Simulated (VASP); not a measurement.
```yaml
crystal:
  lattice:
    - [1.39867, -2.41410, 0.00000]
    - [1.39867, 2.41410, 0.00000]
    - [0.00000, 0.00000, 4.40816]
  atoms:
    - { symbol: Os, position: [0.33333, 0.66667, 0.25000] }
    - { symbol: Os, position: [0.69543, 0.36209, 0.75000] }
```

Calculation: PBE GGA, VASP's PBE PAW potentials (set 64) (plane waves; VASP). Run with 400 eV cut-off, 13×13×8 Γ-centred mesh, first-order Methfessel-Paxton smearing of 0.10 eV, potentials Os.

Unless said otherwise, spin-orbit coupling is left out, though it shifts the bands of the heavy elements here.

**Question.** Estimate the energy per atom (σ→0), pressure, largest force, band gap (on the k-mesh) with the smallest direct gap where there is one.

**Answer.** 
```
Quantity                                                    Result
------------------------  ----------------------------------------
band gap (on the k-mesh)  none (metal, semimetal or under 0.01 eV)
energy per atom (σ→0)                              -11.207 eV/atom
pressure                                                -15.14 GPa
largest force                                      0.02375 Ry/bohr
```

Total energies compare only between runs with the same potentials, cut-off and functional.

The compound is Os in the hcp structure. The cell was not relaxed at this level, atoms are displaced from their ideal sites.
